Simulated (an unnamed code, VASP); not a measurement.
# Cross-check of WSe2 between VASP and the unnamed code, part 2 of 2

One calculation is typed for both programs; each brings its own data sets. How far apart do they land? The cell is taken from a series of runs on this material, whose earlier steps may have relaxed, scaled, displaced or heated it; both programs get it as it stands.

VASP 6.6.1 and the unnamed code.

So far: Set-up; VASP: zone-centre phonons, PBEsol with D3(BJ).

### 3. The unnamed code: zone-centre phonons, PBEsol with D3(BJ)

Level of this step: the unnamed code beside VASP: Kohn-Sham DFT, plane waves, PBEsol with D3(BJ) (unnamed code).

The unnamed code runs on its PAW soft_1 files.

The same cell, functional and mesh now go to the unnamed code, which takes its cutoff from its data sets.

Contents of input.yaml:

```yaml
crystal:
  lattice:
    - [3.2403372902, 0.0, 0.0]
    - [-1.6201686451, 2.8062144101, 0.0]
    - [0.0, 0.0, 30.480036]
  atoms:
    - { symbol: W, position: [0.3333333333, 0.6666666667, 0.3172568431] }
    - { symbol: Se, position: [0.6666666667, 0.3333333333, 0.262115382] }
    - { symbol: Se, position: [0.6666666667, 0.3333333333, 0.3723983043] }
  periodic: [true, true, false]
kpoints:
  mp_grid: { grid: [9, 9, 1] }
hamiltonian:
  xc: pbesol
  dispersion: d3bj
  pseudopotentials: { kind: paw, paw: { folder: soft_1 }, xc_functional: pbe }
scf:
  occupations: { method: fixed }
output:
  eigenvalues: true
phonons:
  method: dfpt
```

Started as:

```
$ dft run input.yaml --threads 8 --pin off --max-ram 20480MiB --backend cpu --events-out ev --progress --plain --runs-dir out
```

Numbers of over 12 decimals in the logs are rounded to 6 here.

The program printed:

```text
Warning: crystal.symmetry: narrowed to the stabiliser of the run's FFT grids — unitary ops 12 → 6. A phonons.method: dfpt run fills in the rows of the dynamical matrix that it does not solve by its symmetry operations, which is exact only for operations that map its FFT grids onto themselves: filled in by any other, the frequencies could depend on the order in which like atoms are typed, or, by more than the grids' own error, on where the crystal sits among the grids' points. Excluded: 6 operations. The run can therefore solve more perturbations, solve them on more k-points, or both, and cost more. [rest of the remark cut]
Engine: dft, aarch64-unknown-linux-gnu
Pseudopotentials: kind: paw
Pseudopotential: W, paw, valence charge 14, recommended cutoff 420 eV (normal), soft_1/W.paw
Pseudopotential: Se, paw, valence charge 16, recommended cutoff 420 eV (normal), soft_1/Se.paw
Functional definition: PBEsol
  exchange = pbesol_x
  correlation = pbesol_c
Crystal: 3 atoms, lattice volume = 277.157 Å³
Basis set: ecut = 420 eV, 5525 PW (Γ), exchange–correlation on 48×48×432 points (8 copies of the dense FFT grid, shifted against one another)
Bands: 28, of which v1, the nominal top of the filled ones, is band 23 counted from 1 (22 counted from 0)
Symmetry: 12 space group operations
k-points: 25 of 81 (irreducible under 2 space group operations, time reversal used)
Non-local potential: W, projectors of the file, l = 0: 3, l = 1: 2, l = 2: 2, l = 3: 1
Non-local potential: Se, projectors of the file, l = 0: 2, l = 1: 2, l = 2: 3, l = 3: 1
PAW form: soft (Blöchl's): semilocal exchange-correlation on the pseudo side does not see the compensation charge
PAW frozen core: W, regenerated for the run's functional, and the local potential with it (the file was generated under x = pbe(κ = 0.804, μ = 0.219515), c = pbe(β = 0.066725))
PAW frozen core: Se, regenerated for the run's functional, and the local potential with it (the file was generated under x = pbe(κ = 0.804, μ = 0.219515), c = pbe(β = 0.066725))
PAW one-centre angular grid: W, 590 points (default); XC on 64 Gauss nodes
PAW one-centre angular grid: Se, 590 points (default); XC on 64 Gauss nodes
Initial density: superposition of atomic densities (neutral atoms: chi_scale 0, normalization atom)
Initial wavefunctions: pseudopotential atomic-orbital guess
Functional: x = pbesol(κ = 0.804, μ = 0.123457), c = pbesol(β = 0.046)
iter 1 solved again at ethr=2.96e-3 eV; its pass at ethr=3.10e-3 eV (dr2=1.36e0 eV) is discarded
SCF iter   1: F=—  HF=-21109.012266 eV  |F-HF|=—  |Δ(HF+E_count)|=         —  Δρ=1.59e-2  dr2=1.35e0  ethr=2.96e-3  ⟨swp⟩=1.8  Hψ=4343  notcnv=0  defer=55
preconditioner: auto → Resta (q_TF=auto, 2.023 Å⁻¹)  ε∞=2.1  [insulator: Δε(μ)=1.712 eV  Ē_g=9.232 eV  n_scr=18 (ndim 8)  ℏωp=9.5 eV  f_vac=0.761  ε∞_Penn≈2.1  vacuum switching on, ρ_ref=6.2e-3 e/Å³]
SCF iter   2: F=—  HF=-21108.693294 eV  |F-HF|=—  |Δ(HF+E_count)|=   3.19e-1  Δρ=9.52e-3  dr2=3.15e-1  ethr=2.94e-3  ⟨swp⟩=3.4  Hψ=1198  notcnv=0  defer=65
SCF iter   3: F=—  HF=-21108.671401 eV  |F-HF|=—  |Δ(HF+E_count)|=   2.19e-2  Δρ=5.67e-3  dr2=3.05e-1  ethr=6.86e-4  ⟨swp⟩=4.1  Hψ=1534  notcnv=0  defer=75
SCF iter   4: F=—  HF=-21108.626075 eV  |F-HF|=—  |Δ(HF+E_count)|=   4.53e-2  Δρ=1.72e-3  dr2=6.46e-3  ethr=6.64e-4  ⟨swp⟩=3.0  Hψ=986  notcnv=0  defer=72
SCF iter   5: F=—  HF=-21108.626079 eV  |F-HF|=—  |Δ(HF+E_count)|=   4.64e-6  Δρ=2.92e-4  dr2=1.56e-4  ethr=1.40e-5  ⟨swp⟩=3.8  Hψ=1607  notcnv=0  defer=74
SCF iter   6: F=—  HF=-21108.626202 eV  |F-HF|=—  |Δ(HF+E_count)|=   1.22e-4  Δρ=9.82e-5  dr2=1.70e-5  ethr=3.38e-7  ⟨swp⟩=3.3  Hψ=1492  notcnv=0  defer=75
SCF iter   7: F=—  HF=-21108.626203 eV  |F-HF|=—  |Δ(HF+E_count)|=   1.19e-6  Δρ=2.19e-5  dr2=1.25e-6  ethr=3.70e-8  ⟨swp⟩=3.5  Hψ=1486  notcnv=0  defer=73
SCF iter   8: F=—  HF=-21108.626198 eV  |F-HF|=—  |Δ(HF+E_count)|=   5.24e-6  Δρ=9.44e-6  dr2=1.82e-7  ethr=2.71e-9  ⟨swp⟩=3.8  Hψ=1605  notcnv=0  defer=73
SCF iter   9: F=—  HF=-21108.626198 eV  |F-HF|=—  |Δ(HF+E_count)|=   1.16e-7  Δρ=1.34e-6  dr2=6.92e-9  ethr=3.96e-10  ⟨swp⟩=3.5  Hψ=1489  notcnv=0  defer=72
SCF iter  10: F=—  HF=-21108.626198 eV  |F-HF|=—  |Δ(HF+E_count)|=   1.20e-8  Δρ=2.17e-7  dr2=1.58e-10  ethr=1.50e-11  ⟨swp⟩=4.0  Hψ=1618  notcnv=0  defer=72
SCF iter  11: F=-21108.626198 eV  HF=-21108.626198 eV  |F-HF|=3.64e-12  |Δ(HF+E_count)|=   2.54e-9  Δρ=3.88e-8  dr2=9.06e-12  ethr=1.00e-12  ⟨swp⟩=25.3  Hψ=7002  notcnv=0
SCF 1 converged in 11 iterations: F = -21108.626198 eV  dr2 = 9.06e-12
  greatest PAW one-centre occupation: 1.000 electrons in one spin orbital (limit 2), on the Se atom at site 2 (counted from 0), in its partial waves of l = 2
DFPT response loops at Γ: preconditioner auto → none (the input reference at scf.mixing.eps_inf says where Resta's filter doesn't serve); β = 0.50; Broyden in place of MSR1
SCF converged after 11 iterations
Free energy (F): -21108.626198 eV
Harris-Foulkes:  -21108.626198 eV  (|F-HF|=3.64e-12)
Internal energy: -21108.626198 eV  (E = F + TS)
E sigma→0 (E₀):  -21108.626198 eV
Fermi energy:    -5.107170 eV
--- Per-component energies (eV) ---
  E_band       = -1658.409185
  E_kinetic    = 646.459611
  E_local      = -130130.455546  (includes V_loc(G=0)·N_el)
  E_nonlocal   = -727.982284
  E_hartree    = 64754.692822
  E_xc         = -436.332813
  E_vxc        = -413.477825  (∫ρ·V_xc dr)
  E_paw        = -12623.633580  (= ΣΔE_a)
  E_vpaw       = -542.337433  (= ΣTr[D̂ρ^β])
  E_aug_tail   = -0.000590  (compensation charges beyond the density's cutoff)
  E_ewald      = 57407.262938
  E_disp       = -0.875517  (pairwise vdW)
  E_core_change = 2.238761  (= ΣΔE_core)
  E_smearing   = -0.000000  (= −TS)
  E_closure    = 0.000000  (closes the sum)
  Σ components = -21108.626198   (vs F -21108.626198, Δ=0.00e0)
--- Band table (eV; the first three rows and the last of 25) ---
  k-point 0: bands = [... 19 lower, -7.3981, -6.2093, -6.2093, -5.6284, -1.9598 (-1.9598°), -1.9598 (-1.9598°), -1.7883, -1.7883, ... 1 higher]
  k-point 1: bands = [... 19 lower, -7.2047, -6.5292, -6.2466, -5.6661, -2.5515, -2.3420, -2.0366, -1.6441, ... 1 higher]
  k-point 2: bands = [... 19 lower, -7.1702, -6.7100, -6.6990, -6.0107, -3.1865, -2.4774, -2.3282, -1.0761, ... 1 higher]
  k-point 24: bands = [... 19 lower, -8.6829, -7.9288, -6.8426, -5.7491, -3.2102, -2.1782, -2.1757, -0.4843, ... 1 higher]
  ° read free of the cell's end (the report's vacuum.weakly_bound_levels)
--- Phonons (Γ-DFPT): 6 representative perturbations + reference, on 25 of 81 k-points (Σ response iterations 30) ---
  ASR residual: 1.078e-4 → 0.000e0 eV/Å²; symmetrization residual: 6.355e-5 eV/Å²
  The last average, over the group as it would stand without the narrowing to the FFT grids, took up to 1.442e-5 eV/Å² of the zone centre's force constants
  pairwise dispersion correction: d3bj (s6 = 1.0, s8 = 2.9491, a1 = 0.4466, a2_bohr = 6.1742), with the weights of each atom's references fixed at the reference crystal's, and the forces and stress that the weights' published response gives there kept as a pressure on the atom's counted neighbours (hamiltonian.dispersion)
  ASR residual per site (eV/Å²): 1.08e-4 3.07e-5 1.08e-5
  Γ frequencies (cm⁻¹): 0.00 0.00 0.00 175.10 175.10 249.62 249.62 250.14 312.31
  non-analytic LO–TO correction: not included (Born effective charges unavailable; polar crystals: no LO–TO splitting at Γ)
```

The job ended after 29 s (8 threads of Arm Neoverse V1, shared host; peak memory 1.2 GiB).

The column dr2 measures how far the density is from self-consistency, as an energy; F and HF (Harris–Foulkes) agree once it is small.

### 4. Differences

Known differences besides the potentials themselves: fixed occupations in the unnamed code, narrow Gaussian smearing in VASP; the unnamed code cuts the interaction across the vacuum, VASP repeats the sheet without a dipole correction; the data sets hold 46 valence electrons in the unnamed code (on its PAW soft_1 files) and 18 in VASP; the cutoff is 420 eV in the unnamed code and 600 eV in VASP; the unnamed code makes its cores anew for this functional, VASP keeps those of its PBE data sets; the unnamed code takes the dispersion share of the force constants at frozen C6 weights, VASP differentiates the full forces; VASP uses finite displacements, the unnamed code perturbation theory. Total energies have different zeros and are not compared.

Compared:

```csv
quantity,unnamed code,VASP,difference
optical mode 1 to 2 (cm⁻¹),175.1,175.7,-0.34 %
optical mode 3 to 4 (cm⁻¹),249.6,250.3,-0.28 %
optical mode 5 (cm⁻¹),250.1,252.7,-1.03 %
optical mode 6 (cm⁻¹),312.3,313.1,-0.26 %
```

Modes are paired by rising frequency, not by their patterns, so a pair may set unlike modes beside each other; they are those without the splitting of longitudinal modes. Where the cell holds vacuum, a pressure given here is an average over it and none of the material.

### 5. Outcome

```yaml
r_m_s_difference_of_the_optical_zone_centre_modes_each_program_s_sorted_by_frequency_zone_centre_phonons_pbesol_with_d3_bj: 1.2 cm⁻¹
difference_in_optical_mode_5_zone_centre_phonons_pbesol_with_d3_bj: -1.0 %
```

The r.m.s. difference of the optical zone-centre modes, each program's sorted by frequency is 1.2 cm⁻¹ (zone-centre phonons, PBEsol with D3(BJ)). The data sets hold unlike numbers of valence electrons (46 in the unnamed code and 18 in VASP), so part of the differences may come from the potentials. Among the rows given in per cent, the largest difference of the zone-centre phonons, PBEsol with D3(BJ) pair is in optical mode 5, -1.0 %. How closely two codes agree says nothing of how well the functional describes the real material.

[Lines on the potential files, build, host, timing and source positions are cut from VASP's logs without a mark.]

[Logs are printed without paths, hosts, clocks, repeated set-up lines and the standing remarks that a program may print on its own settings, such as how far it seeks lower states.]

[Hosts, paths, dates, database ids (printed as entryN), source tags and the programs' standing remarks are cut or masked in the printed files.]

[VASP runs that did not converge can be left out without a line of their own.]
